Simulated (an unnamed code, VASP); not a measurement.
# Pb (Pb(100) film of 3 layers): VASP beside the unnamed code, part 2 of 2

One calculation is typed for both programs; each brings its own data sets. How far apart do they land? Of the first pair: The structure shown is the start of the unnamed-code relaxation below; VASP solves that cell, so the two are compared at the walk's first step.

VASP 6.6.1 and the unnamed code.

So far. Step 3 (VASP: single point, PBE, start cell, pair 1): The run ends at a pressure of -0.11 GPa, with forces up to 0.017 eV/Å.

## 6. VASP: single point, PBE, relaxed cell, pair 2

Level of this step: PBE; plane waves and PAW (Pb_d) (VASP).

The same cell, functional, mesh and smearing now go to VASP, with its own data sets.

Contents of INCAR:

```
SYSTEM = Pb
PREC = Accurate
ENCUT = 400
EDIFF = 1E-06
NELM = 120
ISMEAR = 0
SIGMA = 0.1
LREAL = .FALSE.
ALGO = Normal
GGA = PE
NBANDS = 27
LORBIT = 11
LWAVE = .FALSE.
LCHARG = .FALSE.
ISIF = 2
LDIPOL = .TRUE.
IDIPOL = 3
DIPOL = 0.5 0.5 0.237
LVHAR = .TRUE.
LASPH = .TRUE.
GGA_COMPAT = .FALSE.
NELMDL = -8
KPAR = 2
```

Contents of POSCAR:

```
Pb
1.0
    3.4065704630      0.0000000000      0.0000000000
    0.0000000000      3.4065704630      0.0000000000
    0.0000000000      0.0000000000     33.6999997580
Pb
3
Direct
    0.0000000000      0.0000000000      0.1593415185
    0.5000000000      0.5000000000      0.2366468860
    0.0000000000      0.0000000000      0.3139522535
```

Contents of KPOINTS:

```
Automatic mesh
0
Gamma
8 8 1
0 0 0
```

Potentials, in the order of the species: Pb_d (PBE family, release 64).

Started as:

```console
mpirun -np 2 vasp_std
```

Numbers of over 12 decimals in the logs are rounded to 6 here.

Log:

```text
[... set-up lines as in an earlier step ...]
 entering main loop
       N       E                     dE             d eps       ncg     rms          rms(c)
DAV:   1     0.387480327074E+03    0.38748E+03   -0.16379E+04  1034   0.103E+03
DAV:   2     0.206464602327E+02   -0.36683E+03   -0.36375E+03   914   0.367E+02
DAV:   3    -0.917164716965E+01   -0.29818E+02   -0.29732E+02   973   0.143E+02
DAV:   4    -0.102245290955E+02   -0.10529E+01   -0.10524E+01   986   0.380E+01
[...]
DAV:  23    -0.101391089825E+02   -0.12063E-05   -0.45148E-08   564   0.179E-03    0.187E-04
DAV:  24    -0.101391102394E+02   -0.12569E-05   -0.35714E-08   523   0.244E-03    0.108E-04
DAV:  25    -0.101391103839E+02   -0.14448E-06   -0.25449E-09   514   0.957E-04
   1 F= -.10139110E+02 E0= -.10129874E+02  d E =-.184732E-01
```

Parts of OUTCAR (step 6):

```text
  Total       -0.0572462     -0.0572462     -0.0469021      0.0000000      0.0000000     -0.0000000
  in kB       -0.2345269     -0.2345269     -0.1921489      0.0000000      0.0000000     -0.0000000
  external PRESSURE =      -0.2204009 kB  Pullay stress =       0.0000000 kB

 POSITION                                       TOTAL-FORCE (eV/Angst)
 -----------------------------------------------------------------------------------
      0.00000      0.00000      5.36981         0.000000      0.000000     -0.001967
      1.70329      1.70329      7.97500         0.000000     -0.000000      0.000000
      0.00000      0.00000     10.58019        -0.000000      0.000000      0.001967
 -----------------------------------------------------------------------------------
    total drift:                                0.000000      0.000000      0.000029

  FREE ENERGIE OF THE ION-ELECTRON SYSTEM (eV)
  ---------------------------------------------------
  free  energy   TOTEN  =       -10.1391103839 eV

  energy  without entropy=      -10.1206372106  energy(sigma->0) =      -10.12987380

[... 1 part as in an earlier step ...]

[... 2 further parts left out ...]
[key lines of the parts left out:]
E-fermi :  -1.2616
```

The run ends at a pressure of -0.02 GPa, with forces up to 0.0020 eV/Å.

## 7. Comparison

Where the cell holds vacuum, a pressure given here is an average over it and none of the material.

## 8. The unnamed code: relaxation, PBE

This run makes the geometry at which the two programs are then compared.

The structure compared here is the end of the unnamed-code relaxation.

Contents of input.yaml:

```yaml
crystal:
  lattice:
    - [3.406570463, 0.0, 0.0]
    - [0.0, 3.406570463, 0.0]
    - [0.0, 0.0, 33.699999758]
  atoms:
    - { symbol: Pb, position: [0.0, 0.0, 0.1593415185] }
    - { symbol: Pb, position: [0.5, 0.5, 0.236646886] }
    - { symbol: Pb, position: [0.0, 0.0, 0.3139522535] }
  periodic: [true, true, false]
kpoints:
  mp_grid: { grid: [8, 8, 1] }
hamiltonian:
  xc: pbe
scf:
  occupations: { method: methfessel_paxton, width: 0.2 }
output:
  forces: true
  stress: true
  eigenvalues: true
  write_density: true
  write_potential: true
  elf: true
  volumetric_format: npy
relax:
  adjacent_minimum: "off"
  f_tol: 0.001
  max_steps: 60
  cell: { stress_2d_tol: 0.002 }
```

Started as:

```console
dft run input.yaml --threads 4 --pin off --max-ram 16384MiB --backend cpu --events-out ev --progress --plain --runs-dir out
```

Log:

```text
[...]
Crystal: 3 atoms, lattice volume = 391.079 Å³
Basis set: ecut = 420 eV, 7629 PW (Γ), exchange–correlation on 48×48×480 points (8 copies of the dense FFT grid, shifted against one another)
Bands: 26, of which v1, the nominal top of the filled ones, is band 21 counted from 1 (20 counted from 0)
Symmetry: 16 space group operations
[...]
k-points: 15 of 64
[...]
° read free of the cell's end (the report's vacuum.weakly_bound_levels)
--- Relaxed structure (5 steps of the walk, 5 accepted, 1 SCFs on fresh bases) ---
[...]
cell:  # Å, volume = 390.4056 Å³
    - [3.403636, 0, 0.0]
    - [0, 3.403636, 0.0]
    - [0.0, 0.0, 33.699999758]
  atoms:
    - { symbol: Pb, position: [0, 0, 0.159197] }
    - { symbol: Pb, position: [0.5, 0.5, 0.236646886] }
    - { symbol: Pb, position: [0, 0, 0.314097] }
[key lines of the parts left out:]
SCF converged after 6 iterations
Free energy (F): -35718.679532 eV
Fermi energy:    -3.831869 eV
P = ½ c Tr σ = 0.0007 N/m
```

Run time: 23 s. Hardware: 4 threads of Arm Neoverse V1, shared host; peak memory 0.73 GiB.

## 9. VASP: single point, PBE, relaxed cell, pair 3

The same cell, functional, mesh and smearing now go to VASP, with its own data sets.

Changes to INCAR since step 6:

```diff
@@ -5,4 +5,4 @@
 NELM = 120
-ISMEAR = 0
-SIGMA = 0.1
+ISMEAR = 1
+SIGMA = 0.2
 LREAL = .FALSE.
```

Contents of POSCAR:

```
Pb
1.0
    3.4036355663      0.0000000000      0.0000000000
    0.0000000000      3.4036355663      0.0000000000
    0.0000000000      0.0000000000     33.6999997580
Pb
3
Direct
    0.0000000000      0.0000000000      0.1591966224
    0.5000000000      0.5000000000      0.2366468860
    0.0000000000      0.0000000000      0.3140971496
```

KPOINTS is that of step 6.

Started as:

```console
mpirun -np 2 vasp_std
```

Log:

```text
[... set-up lines as in an earlier step ...]
 entering main loop
       N       E                     dE             d eps       ncg     rms          rms(c)
DAV:   1     0.389619914192E+03    0.38962E+03   -0.16348E+04  1034   0.103E+03
DAV:   2     0.214973673832E+02   -0.36812E+03   -0.36499E+03   898   0.366E+02
DAV:   3    -0.909058626537E+01   -0.30588E+02   -0.30419E+02   976   0.144E+02
DAV:   4    -0.102196494760E+02   -0.11291E+01   -0.11275E+01   985   0.388E+01
[...]
DAV:  22    -0.101350306876E+02   -0.24746E-05   -0.15196E-07   575   0.559E-03    0.173E-04
DAV:  23    -0.101350324575E+02   -0.17699E-05   -0.38273E-08   542   0.200E-03    0.160E-04
DAV:  24    -0.101350333181E+02   -0.86058E-06   -0.15936E-08   534   0.995E-04
   1 F= -.10135033E+02 E0= -.10131528E+02  d E =-.105168E-01
```

From OUTCAR (step 9):

```text
  Total       -0.0491437     -0.0491437     -0.0506323      0.0000000      0.0000000     -0.0000000
  in kB       -0.2016800     -0.2016800     -0.2077887      0.0000000      0.0000000     -0.0000000
  external PRESSURE =      -0.2037162 kB  Pullay stress =       0.0000000 kB

 POSITION                                       TOTAL-FORCE (eV/Angst)
 -----------------------------------------------------------------------------------
      0.00000      0.00000      5.36493         0.000000      0.000000     -0.001352
      1.70182      1.70182      7.97500         0.000000      0.000000      0.000000
      0.00000      0.00000     10.58507         0.000000      0.000000      0.001352
 -----------------------------------------------------------------------------------
    total drift:                                0.000000      0.000000      0.000028

  FREE ENERGIE OF THE ION-ELECTRON SYSTEM (eV)
  ---------------------------------------------------
  free  energy   TOTEN  =       -10.1350333181 eV

  energy  without entropy=      -10.1245165187  energy(sigma->0) =      -10.13152772

[... 1 part as in an earlier step ...]

[... 2 further parts left out ...]
[key lines of the parts left out:]
E-fermi :  -1.2554
```

The run ends at a pressure of -0.02 GPa, with forces up to 0.0014 eV/Å.

## 10. Side by side

Where the cell holds vacuum, a pressure given here is an average over it and none of the material.

## 11. Outcome

```
r.m.s. force difference (single point, PBE, start cell, pair 1)   : 0.12 meV/Å
r.m.s. force difference (single point, PBE, relaxed cell, pair 2) : 0.62 meV/Å
r.m.s. force difference (single point, PBE, relaxed cell, pair 3) : 0.7 meV/Å
```

The r.m.s. force difference is 0.7 meV/Å (single point, PBE, relaxed cell, pair 3), within the 12 meV/Å picked in this series as the mark of a large difference. Such differences can come from data sets, numerical settings and the points named under the comparisons, not from the functional's error against experiment.

[Lines on the potential files, build, host, timing and source positions are cut from VASP's logs without a mark.]

[Logs are printed without paths, hosts, clocks, repeated set-up lines and the standing remarks that a program may print on its own settings, such as how far it seeks lower states.]

[Hosts, paths, dates, database ids (printed as entryN), source tags and the programs' standing remarks are cut or masked in the printed files.]

[VASP runs that did not converge can be left out without a line of their own.]
